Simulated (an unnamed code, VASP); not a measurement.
# GaSiAs: VASP beside the unnamed code

Wanted: the spread between two codes on one cell, functional and k mesh. The cell is generated by rule, not measured, and may not be a known phase. The cell is taken from a series of runs on this material, whose earlier steps may have relaxed, scaled, displaced or heated it; both programs get it as it stands.

Method: plane waves, with VASP 6.6.1 beside it; PBEsol, in the unnamed code.

The structure was built from a prototype and need not be the compound's stable phase.

### Step 1. The starting structure

Symmetry: Imm2, No. 44, orthorhombic system. The conventional cell has a = 3.939 Å, b = 3.977 Å, c = 16.706 Å, α = 90.00°, β = 90.00°, γ = 90.00°. Nearest to As lie 4 Ga at 2.43 to 2.46 Å. Nearest to As lie 2 Si at 2.44 Å and 2 Ga at 2.45 Å. Ga has 2 Si at 2.38 Å and 2 As at 2.46 Å nearest. Ga has 4 As at 2.43 to 2.45 Å nearest. Nearest to Si lie 2 Si at 2.36 Å and 2 As at 2.44 Å. Nearest to Si lie 2 Si at 2.36 Å and 2 Ga at 2.38 Å. Farther neighbours are not listed.

### Step 2. The unnamed code: relaxation of cell and atoms, PBEsol, pair 1

The unnamed code runs on its default PAW (the set named soft_2) files.

The relaxed volume is the usual yardstick between codes: in a stiff, nearly cubic crystal its relative difference is about their pressure difference at one cell divided by the bulk modulus.

File input.yaml:

```yaml
crystal:
  lattice:
    - [2.7851728275, 2.7851728275, 0.0]
    - [-2.8118906291, 2.8118906291, 0.0]
    - [2.7985317283, -0.0133589008, 8.3528116179]
  atoms:
    - { symbol: As, position: [0.4177048056, 0.0822951944, 0.1645903888] }
    - { symbol: As, position: [0.7466285964, 0.7533714036, 0.5067428072] }
    - { symbol: Ga, position: [0.0054473625, -0.0054473625, -0.0108947249] }
    - { symbol: Ga, position: [0.3343314261, 0.6656685739, 0.3313371478] }
    - { symbol: Si, position: [0.6616786151, 0.3383213849, 0.6766427698] }
    - { symbol: Si, position: [0.0842091944, 0.4157908056, 0.8315816113] }
kpoints:
  mp_grid: { grid: [10, 10, 10] }
hamiltonian:
  xc: pbesol
scf:
  occupations: { method: gaussian, width: 0.1 }
output:
  forces: true
  stress: true
  eigenvalues: true
  write_density: true
  write_potential: true
  elf: true
  volumetric_format: npy
relax:
  adjacent_minimum: "off"
  f_tol: 0.005
  max_steps: 80
  cell: { stress_tol: 0.05 }
```

Command:

```console
> dft run input.yaml --threads 8 --pin off --max-ram 14336MiB --backend cpu --events-out ev --progress --plain --runs-dir out
```

Numbers of over 12 decimals in the logs are rounded to 6 here.

The log of the run:

```text
Engine: dft, x86_64-unknown-linux-gnu
Pseudopotentials: kind: paw
Pseudopotential: As, paw, valence charge 15, recommended cutoff 420 eV (normal), As.paw
Pseudopotential: Ga, paw, valence charge 13, recommended cutoff 420 eV (normal), Ga.paw
Pseudopotential: Si, paw, valence charge 4, recommended cutoff 420 eV (normal), Si.paw
Functional definition: PBEsol
  exchange = pbesol_x
  correlation = pbesol_c
Crystal: 6 atoms, lattice volume = 130.832 Å³
Basis set: ecut = 420 eV, 2567 PW (Γ), exchange–correlation on 54×54×120 points (8 copies of the dense FFT grid, shifted against one another)
Bands: 39, of which v1, the nominal top of the filled ones, is band 32 counted from 1 (31 counted from 0)
Symmetry: 4 space group operations
Space group: Imm2 (ITA 44), of the structure as read, at distance tolerance 5.1e-5 Å
k-points: 171 of 1000 (time reversal used)
Non-local potential: As, projectors of the file, l = 0: 2, l = 1: 2, l = 2: 3, l = 3: 1
Non-local potential: Ga, projectors of the file, l = 0: 2, l = 1: 2, l = 2: 3, l = 3: 1
Non-local potential: Si, projectors of the file, l = 0: 2, l = 1: 2, l = 2: 2
PAW form: soft (Blöchl's): semilocal exchange-correlation on the pseudo side does not see the compensation charge
PAW frozen core: As, regenerated for the run's functional, and the local potential with it (the file was generated under x = pbe(κ = 0.804, μ = 0.219515), c = pbe(β = 0.066725))
PAW frozen core: Ga, regenerated for the run's functional, and the local potential with it (the file was generated under x = pbe(κ = 0.804, μ = 0.219515), c = pbe(β = 0.066725))
PAW frozen core: Si, regenerated for the run's functional, and the local potential with it (the file was generated under x = pbe(κ = 0.804, μ = 0.219515), c = pbe(β = 0.066725))
PAW one-centre angular grid: As, 590 points (default); XC on 64 Gauss nodes
PAW one-centre angular grid: Ga, 590 points (default); XC on 64 Gauss nodes
PAW one-centre angular grid: Si, 110 points (default); XC on 64 Gauss nodes
Initial density: superposition of atomic densities (neutral atoms: chi_scale 0, normalization atom), corrected by the library's trained network
Initial wavefunctions: pseudopotential atomic-orbital guess
Functional: x = pbesol(κ = 0.804, μ = 0.123457), c = pbesol(β = 0.046)
SCF iter   1: F=—  HF=-18356.216652 eV  |F-HF|=—  |Δ(HF+E_count)|=         —  Δρ=3.24e-3  dr2=2.99e-2  ethr=1.77e-3  ⟨swp⟩=6.8  Hψ=27530  notcnv=0
preconditioner: auto → Kerker (q_TF=auto, 2.422 Å⁻¹)  [metal: Δε(μ)=0.089 eV  Ē_g=12.733 eV  σ=0.100 eV  W_gap=0.46  n_scr=34 (ndim 8)  ℏωp=21.5 eV  f_vac=0.022  D(μ)=0.10/eV (n_scr^D=0)]
SCF iter   2: F=—  HF=-18356.209000 eV  |F-HF|=—  |Δ(HF+E_count)|=   7.65e-3  Δρ=2.08e-3  dr2=1.31e-2  ethr=4.68e-5  ⟨swp⟩=1.0  Hψ=8037  notcnv=0
SCF iter   3: F=—  HF=-18356.206646 eV  |F-HF|=—  |Δ(HF+E_count)|=   2.35e-3  Δρ=7.98e-4  dr2=1.86e-3  ethr=2.05e-5  ⟨swp⟩=2.0  Hψ=9084  notcnv=0
SCF iter   4: F=—  HF=-18356.206275 eV  |F-HF|=—  |Δ(HF+E_count)|=   3.71e-4  Δρ=3.27e-4  dr2=4.94e-4  ethr=2.90e-6  ⟨swp⟩=2.0  Hψ=10934  notcnv=0
SCF iter   5: F=—  HF=-18356.206261 eV  |F-HF|=—  |Δ(HF+E_count)|=   1.46e-5  Δρ=2.58e-4  dr2=1.87e-4  ethr=7.71e-7  ⟨swp⟩=2.0  Hψ=8404  notcnv=0
SCF iter   6: F=—  HF=-18356.206276 eV  |F-HF|=—  |Δ(HF+E_count)|=   1.58e-5  Δρ=9.70e-5  dr2=1.60e-5  ethr=2.92e-7  ⟨swp⟩=2.0  Hψ=9225  notcnv=0
SCF iter   7: F=—  HF=-18356.206253 eV  |F-HF|=—  |Δ(HF+E_count)|=   2.32e-5  Δρ=3.61e-5  dr2=7.85e-6  ethr=2.50e-8  ⟨swp⟩=2.0  Hψ=10895  notcnv=0
SCF iter   8: F=—  HF=-18356.206251 eV  |F-HF|=—  |Δ(HF+E_count)|=   2.12e-6  Δρ=1.99e-5  dr2=1.39e-6  ethr=1.23e-8  ⟨swp⟩=2.0  Hψ=10933  notcnv=0
SCF iter   9: F=—  HF=-18356.206251 eV  |F-HF|=—  |Δ(HF+E_count)|=   1.06e-8  Δρ=1.17e-5  dr2=4.45e-7  ethr=2.17e-9  ⟨swp⟩=2.0  Hψ=11630  notcnv=0
SCF iter  10: F=-18356.206251 eV  HF=-18356.206251 eV  |F-HF|=4.95e-8  |Δ(HF+E_count)|=   2.83e-8  Δρ=5.56e-6  dr2=5.79e-8  ethr=1.56e-10  ⟨swp⟩=11.1  Hψ=49280  notcnv=0
SCF 1 converged in 10 iterations: F = -18356.206251 eV  dr2 = 5.79e-8
  greatest PAW one-centre occupation: 0.999 electrons in one spin orbital (limit 2), on the As atom at site 1 (counted from 0), in its partial waves of l = 2
relax step   1: F+E_penalty+E_count = -18356.20625104 eV  Δ(F+E_penalty+E_count) = +0.000e0 eV  max|allowed force component| = 2.140e-2 eV/Å  Δτ_max = 0.0000 Å  P = -0.016 GPa  Ω = 130.832 Å³  (10 SCF iters, dr2 threshold 1.00e-7 eV, accepted)
[...]
relax step   2: F+E_penalty+E_count = -18356.20651523 eV  Δ(F+E_penalty+E_count) = -2.642e-4 eV  max|allowed force component| = 1.323e-2 eV/Å  Δτ_max = 0.0020 Å  P = -0.006 GPa  Ω = 130.819 Å³  energy of the carried Pulay correction = +2.256e-6 eV  (5 SCF iters, dr2 threshold 1.31e-7 eV, accepted)
[...]
relax step   3: F+E_penalty+E_count = -18356.20653825 eV  Δ(F+E_penalty+E_count) = -2.303e-5 eV  max|allowed force component| = 3.111e-3 eV/Å  Δτ_max = 0.0007 Å  P = -0.002 GPa  Ω = 130.811 Å³  energy of the carried Pulay correction = +3.736e-6 eV  (5 SCF iters, dr2 threshold 1.09e-8 eV, accepted)
[...]
relax step   4: F+E_penalty+E_count = -18356.20653573 eV  Δ(F+E_penalty+E_count) = +2.526e-6 eV  max|allowed force component| = 3.106e-3 eV/Å  Δτ_max = 0.0000 Å  P = -0.002 GPa  Ω = 130.811 Å³  stress off target by 1.26e-2 GPa  SCF on the basis re-selected at this cell (its energy is not comparable with the rows above)  (6 SCF iters)
basis re-selected at this cell: Δ(F+E_penalty+E_count) = +2.526e-6 eV, ΔP = +0.000 GPa vs the last step (what re-selecting the basis moved, of the pressure what is left beyond the Pulay correction that the steps carried, after the strain that the cell walked since its last selection, with what the two solves' SCF thresholds leave and, on support functions, any second-order correction that the steps lacked; it is no m [...]
SCF converged after 6 iterations
Free energy (F): -18356.206536 eV
Harris-Foulkes:  -18356.206536 eV  (|F-HF|=2.55e-11)
Internal energy: -18356.205788 eV  (E = F + TS)
E sigma→0 (E₀):  -18356.206162 eV
Entropy (-TS):   -0.000748 eV (-0.125 meV/atom)
Fermi energy:    7.811626 eV
--- Per-component energies (eV) ---
  E_band       = -647.734271
  E_kinetic    = 518.774286
  E_local      = -9292.407484  (includes V_loc(G=0)·N_el)
  E_nonlocal   = -433.959839
  E_hartree    = 4645.833117
  E_xc         = -403.940001
  E_vxc        = -368.602552  (∫ρ·V_xc dr)
  E_paw        = -8481.578875  (= ΣΔE_a)
  E_vpaw       = -363.204537  (= ΣTr[D̂ρ^β])
  E_aug_tail   = -0.000201  (compensation charges beyond the density's cutoff)
  E_ewald      = -4912.648725
  E_core_change = 3.721934  (= ΣΔE_core)
  E_smearing   = -0.000748  (= −TS)
  E_closure    = 0.000000  (closes the sum)
  Σ components = -18356.206536   (vs F -18356.206536, Δ=0.00e0)
--- Forces (eV/Å), atoms counted from 1 ---
  atom   1  As     0.00000000    -0.00000000     0.00204934
  atom   2  As    -0.00000000     0.00000000     0.00216394
  atom   3  Ga     0.00000000     0.00000000    -0.00310600
  atom   4  Ga     0.00000000     0.00000000    -0.00239467
  atom   5  Si     0.00000000    -0.00000000    -0.00178839
  atom   6  Si     0.00000000    -0.00000000     0.00307671
  max |Σ_I F_I| component: 9.32e-7 eV/Å
--- Stress (GPa, compression-positive) ---
       -0.000304       0.012331      -0.000000
        0.012331      -0.000304       0.000000
       -0.000000       0.000000      -0.003981
  P = ⅓ Tr σ = -0.0015 GPa (-0.015 kbar)
--- Band table (eV; the first three rows and the last of 171) ---
  k-point 0: bands = [... 28 lower, 5.4884, 7.3911, 7.4975, 7.8051, 7.8466, 8.4365, 9.1236, 9.8867, ... 3 higher]
  k-point 1: bands = [... 28 lower, 5.5256, 7.1287, 7.4328, 7.7354, 7.9585, 8.4390, 9.2319, 9.8203, ... 3 higher]
  k-point 2: bands = [... 28 lower, 5.6778, 6.6482, 7.2584, 7.5582, 8.0462, 8.4681, 9.3620, 9.8941, ... 3 higher]
  k-point 170: bands = [... 28 lower, 4.0950, 4.4020, 4.9137, 4.9239, 8.6488, 9.0446, 9.4576, 9.4952, ... 3 higher]
--- Relaxed structure (3 steps of the walk, 3 accepted, 1 SCFs on fresh bases) ---
  F+E_penalty+E_count = -18356.20653573 eV   max|allowed force component| = 3.106e-3 eV/Å   (the final SCF, on the basis selected at the relaxed cell)
  cell:  # Å, volume = 130.8111 Å³
    - [2.784964, 2.784964, -2.1471330658937108e-19]
    - [-2.806147, 2.806147, 1.4093609549036586e-19]
    - [2.795556, -0.010592, 8.369212]
  atoms:
    - { symbol: As, position: [0.417684, 0.082316, 0.164631] }
    - { symbol: As, position: [0.746705, 0.753295, 0.506589] }
    - { symbol: Ga, position: [0.00542714, -0.00542714, -0.010854] }
    - { symbol: Ga, position: [0.334297, 0.665703, 0.331407] }
    - { symbol: Si, position: [0.661652, 0.338348, 0.676695] }
    - { symbol: Si, position: [0.084234, 0.415766, 0.831532] }
```

Run time: 31 s. Hardware: 8 threads of Intel Xeon Platinum 8488C (Sapphire Rapids), shared host; peak memory 1.1 GiB.

[end of part 1 of 2]

[Lines on the potential files, build, host, timing and source positions are cut from VASP's logs without a mark.]

[Logs are printed without paths, hosts, clocks, repeated set-up lines and the standing remarks that a program may print on its own settings, such as how far it seeks lower states.]

[Hosts, paths, dates, database ids (printed as entryN), source tags and the programs' standing remarks are cut or masked in the printed files.]

[VASP runs that did not converge can be left out without a line of their own.]
